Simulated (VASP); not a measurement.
All values below come from PBE GGA, VASP's PBE PAW potentials (set 64) (plane waves; VASP).

VASP ran on this input.

**KPOINTS**
```
Automatic mesh
0
Gamma
1 1 1
0 0 0
```

**INCAR**
```
! general
SYSTEM = AlC32Si30
PREC   = Normal
ENCUT  = 400
LREAL  = Auto
LASPH  = .TRUE.
ISYM   = 0
NELECT = 252.0

! electronic loop
EDIFF  = 1E-5
NELM   = 100
NELMIN = 4
ALGO   = Fast

! smearing
ISMEAR = 0
SIGMA  = 0.05

! functional
GGA    = PE

! ions
IBRION = 2
NSW    = 60
ISIF   = 2
EDIFFG = -0.03

! output
LWAVE  = .FALSE.
LCHARG = .FALSE.
```

POSCAR:
```
AlC32Si30
1
    8.7583314356     0.0000000000     0.0000000000
    0.0000000000     8.7583314356    -0.0000000000
   -0.0000000000    -0.0000000000     8.7583314356
Si C Al
30 32 1
Direct
  0.4966310000   0.0000130000  -0.0000290000
  0.7494390000   0.2482670000  -0.0028620000
  0.7531030000  -0.0031740000   0.2513700000
  0.0003290000   0.0013930000  -0.0007810000
  0.2530310000   0.2520900000   0.0033260000
  0.5010290000   0.5024830000   0.0032400000
  0.7527950000   0.7517770000  -0.0010530000
  0.2498480000  -0.0004430000   0.2525490000
  0.7468250000   0.4977260000   0.2520270000
  0.4998930000   0.0013610000   0.5020720000
  0.7491410000   0.2479330000   0.4989180000
  0.7480340000  -0.0019500000   0.7481580000
 -0.0000390000   0.4995190000   0.0016150000
  0.2481070000   0.7475140000   0.0007910000
  0.0002720000   0.2485500000   0.2472690000
  0.2500010000   0.4971340000   0.2520040000
  0.5028710000   0.7501200000   0.2474780000
 -0.0016440000   0.0005220000   0.4987190000
  0.2501400000   0.2527730000   0.4982780000
  0.7493550000   0.7468100000   0.5018390000
  0.2532180000  -0.0013180000   0.7488910000
  0.5027110000   0.2514910000   0.7512530000
  0.7522620000   0.4982430000   0.7514020000
  0.0026550000   0.7471120000   0.2520890000
 -0.0014950000   0.5024880000   0.4977880000
  0.2498360000   0.7531140000   0.5024310000
 -0.0001590000   0.2516150000   0.7490110000
  0.2512470000   0.4992820000   0.7475000000
  0.5026380000   0.7505420000   0.7477840000
 -0.0020570000   0.7527840000   0.7498180000
  0.6224800000   0.1225370000   0.1230630000
  0.8739370000   0.3727070000   0.1276050000
  0.8755010000   0.1277390000   0.3761480000
  0.1263380000   0.1272350000   0.1247640000
  0.3727270000   0.3751450000   0.1280650000
  0.6228360000   0.6232320000   0.1275690000
  0.8747490000   0.8757610000   0.1249740000
  0.3728490000   0.1262910000   0.3764000000
  0.6259500000   0.3747360000   0.3719250000
  0.8726780000   0.6225140000   0.3739880000
  0.6233950000   0.1278170000   0.6217170000
  0.8746150000   0.3749870000   0.6244110000
  0.8765760000   0.1244210000   0.8755770000
  0.1253870000   0.6236420000   0.1282390000
  0.3749440000   0.8728200000   0.1223120000
  0.1249350000   0.3759090000   0.3718210000
  0.3767750000   0.6233640000   0.3722540000
  0.6223340000   0.8773510000   0.3753170000
  0.1270070000   0.1249520000   0.6282010000
  0.3751480000   0.3750400000   0.6271540000
  0.6220630000   0.6273130000   0.6270930000
  0.8762310000   0.8778830000   0.6254140000
  0.3765890000   0.1263860000   0.8765510000
  0.6273610000   0.3759990000   0.8736420000
  0.8752470000   0.6241800000   0.8727890000
  0.1262620000   0.8747390000   0.3761290000
  0.1255480000   0.6247500000   0.6261920000
  0.3777420000   0.8717360000   0.6226360000
  0.1254430000   0.3718720000   0.8759660000
  0.3744250000   0.6266410000   0.8755800000
  0.6256310000   0.8719300000   0.8766750000
  0.1245990000   0.8724960000   0.8771170000
  0.5029260000   0.2468310000   0.2510120000
```

POTCAR, in this order: Si C Al (PBE.64 set). Program: vasp_gam.

What VASP printed:

**OSZICAR**
```
...
RMM:   2    -0.454528069314E+03   -0.80401E-02   -0.31059E-02   316   0.429E-01    0.125E+00
RMM:   3    -0.454521607958E+03    0.64614E-02   -0.62964E-03   329   0.173E-01    0.386E-01
RMM:   4    -0.454522204221E+03   -0.59626E-03   -0.21295E-03   320   0.914E-02    0.431E-01
RMM:   5    -0.454521138990E+03    0.10652E-02   -0.11466E-03   319   0.619E-02    0.239E-01
RMM:   6    -0.454520672240E+03    0.46675E-03   -0.67386E-04   319   0.454E-02    0.820E-02
RMM:   7    -0.454520646051E+03    0.26189E-04   -0.16844E-04   318   0.273E-02    0.308E-02
RMM:   8    -0.454520649417E+03   -0.33658E-05   -0.43526E-05   239   0.138E-02
   7 F= -.45452065E+03 E0= -.45449607E+03  d E =-.152940E+00
       N       E                     dE             d eps       ncg     rms          rms(c)
DAV:   1    -0.454564756110E+03   -0.44110E-01   -0.97382E+00   316   0.793E+00    0.980E-01
RMM:   2    -0.454649872465E+03   -0.85116E-01   -0.18472E-01   316   0.100E+00    0.330E+00
RMM:   3    -0.454578297417E+03    0.71575E-01   -0.39647E-02   324   0.422E-01    0.147E+00
RMM:   4    -0.454570735542E+03    0.75619E-02   -0.13039E-02   326   0.220E-01    0.794E-01
RMM:   5    -0.454569895410E+03    0.84013E-03   -0.74516E-03   319   0.153E-01    0.770E-01
RMM:   6    -0.454565514066E+03    0.43813E-02   -0.46909E-03   321   0.121E-01    0.185E-01
RMM:   7    -0.454565427033E+03    0.87033E-04   -0.12303E-03   321   0.731E-02    0.643E-02
RMM:   8    -0.454565436910E+03   -0.98776E-05   -0.25655E-04   332   0.339E-02    0.236E-02
RMM:   9    -0.454565437427E+03   -0.51679E-06   -0.53615E-05   272   0.162E-02
   8 F= -.45456544E+03 E0= -.45454144E+03  d E =-.447880E-01
       N       E                     dE             d eps       ncg     rms          rms(c)
DAV:   1    -0.454565528575E+03   -0.91664E-04   -0.20709E-02   376   0.365E-01    0.474E-02
RMM:   2    -0.454565793111E+03   -0.26454E-03   -0.40361E-04   316   0.462E-02    0.228E-01
RMM:   3    -0.454565552649E+03    0.24046E-03   -0.89410E-05   309   0.203E-02    0.674E-02
RMM:   4    -0.454565546842E+03    0.58063E-05   -0.31808E-05   214   0.112E-02
   9 F= -.45456555E+03 E0= -.45454166E+03  d E =-.448974E-01
       N       E                     dE             d eps       ncg     rms          rms(c)
DAV:   1    -0.454583975392E+03   -0.18423E-01   -0.40045E+00   316   0.517E+00    0.890E-01
RMM:   2    -0.454695765046E+03   -0.11179E+00   -0.12416E-01   316   0.725E-01    0.342E+00
RMM:   3    -0.454604085669E+03    0.91679E-01   -0.32942E-02   320   0.353E-01    0.197E+00
RMM:   4    -0.454583394859E+03    0.20691E-01   -0.10204E-02   327   0.190E-01    0.411E-01
RMM:   5    -0.454583129998E+03    0.26486E-03   -0.45668E-03   320   0.121E-01    0.357E-01
RMM:   6    -0.454582068145E+03    0.10619E-02   -0.28261E-03   319   0.953E-02    0.234E-01
RMM:   7    -0.454581898129E+03    0.17002E-03   -0.97198E-04   317   0.621E-02    0.147E-01
RMM:   8    -0.454581780557E+03    0.11757E-03   -0.24198E-04   333   0.293E-02    0.338E-02
RMM:   9    -0.454581779416E+03    0.11411E-05   -0.65628E-05   288   0.162E-02
  10 F= -.45458178E+03 E0= -.45455875E+03  d E =-.162326E-01
       N       E                     dE             d eps       ncg     rms          rms(c)
DAV:   1    -0.454581800000E+03   -0.19443E-04   -0.36380E-03   376   0.155E-01    0.326E-02
RMM:   2    -0.454582025576E+03   -0.22558E-03   -0.15499E-04   316   0.239E-02    0.201E-01
RMM:   3    -0.454581803611E+03    0.22196E-03   -0.49671E-05   252   0.133E-02    0.539E-02
RMM:   4    -0.454581797633E+03    0.59784E-05   -0.12160E-05   191   0.704E-03
  11 F= -.45458180E+03 E0= -.45455867E+03  d E =-.162508E-01
       N       E                     dE             d eps       ncg     rms          rms(c)
DAV:   1    -0.454585926649E+03   -0.41230E-02   -0.99839E-01   316   0.266E+00    0.394E-01
RMM:   2    -0.454618836663E+03   -0.32910E-01   -0.26397E-02   317   0.344E-01    0.239E+00
RMM:   3    -0.454585212902E+03    0.33624E-01   -0.63955E-03   319   0.164E-01    0.278E-01
RMM:   4    -0.454586334062E+03   -0.11212E-02   -0.20922E-03   325   0.875E-02    0.333E-01
RMM:   5    -0.454585580276E+03    0.75379E-03   -0.10240E-03   321   0.590E-02    0.119E-01
RMM:   6    -0.454585496898E+03    0.83379E-04   -0.44670E-04   318   0.381E-02    0.790E-02
RMM:   7    -0.454585456738E+03    0.40160E-04   -0.12470E-04   313   0.226E-02    0.374E-02
RMM:   8    -0.454585456396E+03    0.34126E-06   -0.32386E-05   223   0.117E-02
  12 F= -.45458546E+03 E0= -.45456270E+03  d E =-.365876E-02
       N       E                     dE             d eps       ncg     rms          rms(c)
DAV:   1    -0.454585597834E+03   -0.14110E-03   -0.22625E-02   344   0.398E-01    0.640E-02
RMM:   2    -0.454586647116E+03   -0.10493E-02   -0.65175E-04   316   0.528E-02    0.486E-01
RMM:   3    -0.454585554260E+03    0.10929E-02   -0.17492E-04   318   0.270E-02    0.385E-02
RMM:   4    -0.454585604005E+03   -0.49745E-04   -0.54683E-05   252   0.147E-02    0.555E-02
RMM:   5    -0.454585587944E+03    0.16061E-04   -0.24639E-05   210   0.890E-03    0.276E-02
RMM:   6    -0.454585580701E+03    0.72425E-05   -0.10589E-05   188   0.593E-03
  13 F= -.45458558E+03 E0= -.45456282E+03  d E =-.378307E-02
       N       E                     dE             d eps       ncg     rms          rms(c)
DAV:   1    -0.454586782314E+03   -0.11944E-02   -0.19971E-01   316   0.120E+00    0.188E-01
RMM:   2    -0.454595682640E+03   -0.89003E-02   -0.60776E-03   316   0.165E-01    0.138E+00
RMM:   3    -0.454586489714E+03    0.91929E-02   -0.15620E-03   319   0.818E-02    0.766E-02
RMM:   4    -0.454586848813E+03   -0.35910E-03   -0.48333E-04   322   0.440E-02    0.116E-01
RMM:   5    -0.454586792838E+03    0.55974E-04   -0.15811E-04   317   0.237E-02    0.776E-02
RMM:   6    -0.454586771171E+03    0.21667E-04   -0.79746E-05   280   0.161E-02    0.418E-02
RMM:   7    -0.454586756070E+03    0.15101E-04   -0.21929E-05   195   0.979E-03    0.184E-02
RMM:   8    -0.454586755357E+03    0.71264E-06   -0.55041E-06   186   0.498E-03
  14 F= -.45458676E+03 E0= -.45456419E+03  d E =-.117466E-02
       N       E                     dE             d eps       ncg     rms          rms(c)
DAV:   1    -0.454586756367E+03   -0.29705E-06   -0.14125E-04   344   0.315E-02    0.515E-03
RMM:   2    -0.454586762895E+03   -0.65284E-05   -0.42510E-06   176   0.452E-03    0.385E-02
RMM:   3    -0.454586756054E+03    0.68411E-05   -0.82850E-07   125   0.221E-03    0.238E-03
RMM:   4    -0.454586756425E+03   -0.37082E-06   -0.66323E-08    53   0.151E-03
  15 F= -.45458676E+03 E0= -.45456419E+03  d E =-.117572E-02
       N       E                     dE             d eps       ncg     rms          rms(c)
DAV:   1    -0.454587239772E+03   -0.48372E-03   -0.79783E-02   316   0.752E-01    0.948E-02
RMM:   2    -0.454589128896E+03   -0.18891E-02   -0.16537E-03   316   0.922E-02    0.648E-01
RMM:   3    -0.454587208360E+03    0.19205E-02   -0.43561E-04   323   0.429E-02    0.479E-02
RMM:   4    -0.454587273389E+03   -0.65029E-04   -0.12516E-04   314   0.233E-02    0.436E-02
RMM:   5    -0.454587262421E+03    0.10967E-04   -0.44513E-05   247   0.130E-02    0.418E-02
RMM:   6    -0.454587258792E+03    0.36296E-05   -0.20821E-05   204   0.816E-03
  16 F= -.45458726E+03 E0= -.45456501E+03  d E =-.502367E-03
       N       E                     dE             d eps       ncg     rms          rms(c)
DAV:   1    -0.454587264367E+03   -0.19453E-05   -0.48333E-03   368   0.185E-01    0.206E-02
RMM:   2    -0.454587292874E+03   -0.28507E-04   -0.80131E-05   314   0.220E-02    0.775E-02
RMM:   3    -0.454587267862E+03    0.25012E-04   -0.17828E-05   188   0.909E-03    0.138E-02
RMM:   4    -0.454587267695E+03    0.16721E-06   -0.51771E-06   177   0.472E-03
  17 F= -.45458727E+03 E0= -.45456490E+03  d E =-.511270E-03
```

### OUTCAR
```
------------------------ aborting loop because EDIFF is reached ----------------------------------------
  FORCE on cell =-STRESS in cart. coord.  units (eV):
  Direction    XX          YY          ZZ          XY          YZ          ZX
  --------------------------------------------------------------------------------------
  Total       19.5958705     12.9986684     13.0222511      0.9492529     -3.3819838      0.9321959
  in kB       46.7316393     30.9988313     31.0550704      2.2637496     -8.0652526      2.2230727
  external PRESSURE =      36.2618470 kB  Pullay stress =       0.0000000 kB
  volume of cell :      671.84
      direct lattice vectors                 reciprocal lattice vectors
     8.758331436  0.000000000  0.000000000     0.114176999  0.000000000  0.000000000
     0.000000000  8.758331436  0.000000000     0.000000000  0.114176999  0.000000000
     0.000000000  0.000000000  8.758331436     0.000000000  0.000000000  0.114176999
  FREE ENERGIE OF THE ION-ELECTRON SYSTEM (eV)
  ---------------------------------------------------
  free  energy   TOTEN  =      -454.5872676946 eV

  energy  without entropy=     -454.5425282308  energy(sigma->0) =     -454.56489796

 reached required accuracy - stopping structural energy minimisation
```
(Selected blocks of OUTCAR.)

### CONTCAR
```
AlC32Si30
   1.00000000000000
     8.7583314356000006    0.0000000000000000    0.0000000000000000
     0.0000000000000000    8.7583314356000006    0.0000000000000000
     0.0000000000000000    0.0000000000000000    8.7583314356000006
  Si              C               Al
    30    32     1
Direct
     0.5010548565314250    0.0002625877479012    0.0005975367044041
     0.7501171092214837    0.2490117079549916    0.9999612719499243
     0.7500988987336424    0.9995757845007168    0.2494001224334952
     0.0002907119822671    0.9999709570574787    0.0003168354678952
     0.2500600641750700    0.2516907391813529    0.0003966309273657
     0.4984153411722255    0.4997680363408003    0.0001265144655155
     0.7501373843260313    0.7498381483852298    0.0001581113445500
     0.2500245547493571    0.9999678112012595    0.2521022003147563
     0.7529346647013635    0.5036382548152055    0.2508629559920760
     0.4983787281031107    0.9996870740312895    0.5001471161656686
     0.7530017871081377    0.2505326956035352    0.5039305699178855
     0.7501255288662676    0.9998023233135475    0.7502020677653931
     0.0002626267227267    0.5001679570540613    0.9998201829262742
     0.2504319058061144    0.7498023911381582    0.9998372158808565
     0.9996674272410884    0.2496502174447739    0.2499721647509994
     0.2489697147205465    0.4991620749994906    0.2483751577987149
     0.5011111969919821    0.7484423795417059    0.2516028492039527
     0.0002326579723229    0.9994219959538130    0.5005665579003519
     0.2489097227841222    0.2479670073712830    0.4995950726640024
     0.7508510786908479    0.7494787818017762    0.4986910598608767
     0.2504963320323164    0.9994000958649336    0.7501701975814230
     0.5010698416876757    0.2513195136722963    0.7487376680766645
     0.7509058620757405    0.4982903823506528    0.7499329587977299
     0.0011611680225922    0.7508406801028026    0.2494392264695235
     0.0004721796941539    0.4997177076794161    0.5000340064029017
     0.2499127292368776    0.7490522193767193    0.5008831812785555
     0.0011825002097629    0.2489842017536547    0.7512633535582960
     0.2498693971555413    0.5004740327184622    0.7494784062799345
     0.4990533656517547    0.7469018035414068    0.7473062891631821
     0.9996370122841962    0.7500767632831066    0.7504455138488364
     0.6319452773043142    0.1195118653620215    0.1199470970819460
     0.8757207163328772    0.3744236731064745    0.1235286951117684
     0.8757425533634949    0.1232148658404931    0.3747845653649766
     0.1252907187744259    0.1247427601220322    0.1251723356916859
     0.3683817899902255    0.3811367262345875    0.1191356751981887
     0.6256367410478373    0.6251160392216245    0.1251501612565331
     0.8758014879158448    0.8743481228419185    0.1251029607514010
     0.3683017020175192    0.1187424536582084    0.3815457522480302
     0.6492726929278817    0.3674084569832747    0.3678299029055521
     0.8778329689239761    0.6275181514510562    0.3744521944980377
     0.6256028647216590    0.1248435145490265    0.6254760383196868
     0.8778937595759250    0.3740558340003393    0.6278709815362411
     0.8758034436280957    0.1246927287083840    0.8747375914398448
     0.1232068731799265    0.6265208698836667    0.1232822743394912
     0.3745349864257434    0.8757649833890857    0.1246256132222705
     0.1240459247157607    0.3741454686490979    0.3744976419254097
     0.3593729192284203    0.6376016979990741    0.3612847091509307
     0.6254812630238923    0.8747178191133481    0.3751741594372840
     0.1232279055691819    0.1228672877127949    0.6269354472456079
     0.3592301693657652    0.3609160338086044    0.6379631124717805
     0.6406255918477927    0.6355121464649491    0.6359673214280906
     0.8756386778372928    0.8759794813423543    0.6257014172352788
     0.3745618473749008    0.1242697022320301    0.8760757579708013
     0.6254408583700494    0.3747907792903659    0.8751710293611861
     0.8757273523123983    0.6253172111089217    0.8763995194222345
     0.1235720208944528    0.8753602429796637    0.3745728837707357
     0.1242619477106035    0.6254172620383563    0.6257753704078438
     0.3752476366010614    0.8732506506641459    0.6260054467135603
     0.1235619828114345    0.3741478311570112    0.8758475324491150
     0.3752344507878440    0.6255669517331599    0.8736706960632679
     0.6256121520464435    0.8740305223967709    0.8744055065793280
     0.1253276873157256    0.8748188889308555    0.8751854850670677
     0.4952696874065069    0.2530796512444762    0.2535671284428039
```

File OUTCAR:
```
 val. band max:        8.4659716966   @ k =   0.0000   0.0000   0.0000

 cond. band min:       8.5164421750   @ k =   0.0000   0.0000   0.0000


 Fermi energy:         8.4909255659

 k-point     1 :       0.0000    0.0000    0.0000
  band No.  band energies     occupation
      1      -7.6502      2.00000
      2      -6.1618      2.00000
      3      -6.1611      2.00000
      4      -6.1471      2.00000
      5      -6.1271      2.00000
      6      -5.9980      2.00000
      7      -5.7854      2.00000
      8      -4.7819      2.00000
      9      -4.7743      2.00000
     10      -4.7582      2.00000
     11      -4.7459      2.00000
     12      -4.7394      2.00000
     13      -4.7101      2.00000
     14      -4.7100      2.00000
     15      -4.6728      2.00000
     16      -4.6254      2.00000
     17      -4.6207      2.00000
     18      -4.3981      2.00000
     19      -4.3407      2.00000
     20      -4.1208      2.00000
     21      -4.0810      2.00000
     22      -3.7621      2.00000
     23      -3.3417      2.00000
     24      -2.7409      2.00000
     25      -2.7340      2.00000
     26      -2.6871      2.00000
     27      -2.5534      2.00000
     28      -2.4892      2.00000
     29      -2.4561      2.00000
     30      -2.3329      2.00000
     31      -2.2400      2.00000
     32      -2.2164      2.00000
     33      -0.7541      2.00000
     34      -0.7334      2.00000
     35      -0.7255      2.00000
     36      -0.6829      2.00000
     37      -0.1636      2.00000
     38      -0.0623      2.00000
     39      -0.0188      2.00000
     40       0.5212      2.00000
     41       0.5352      2.00000
     42       0.5366      2.00000
     43       0.5519      2.00000
     44       1.0483      2.00000
     45       1.3134      2.00000
     46       1.5994      2.00000
     47       1.6499      2.00000
     48       1.6592      2.00000
     49       1.6865      2.00000
     50       1.7012      2.00000
     51       1.7380      2.00000
...
```

At this cut-off the stress carries a Pulay error, which pulls relaxed volumes low. The cell is charged, with a uniform compensating background. The supercell is sampled at Γ alone, which is coarse: total energies, pressure and levels can be off, energies of defects by several tenths of an eV.

The cell is a supercell with a defect, built from SiC (zinc blende): Al on a Si site next to an empty Si site (an end point for the hop of Al into that vacancy), charge -1. The "val. band max" and "cond. band min" that VASP prints are defect levels, partly filled by the smearing (1.52 and 0.47 electrons), so their distance isn't the band gap of SiC. The run is not spin-polarised, so no state with unpaired spins was tried.
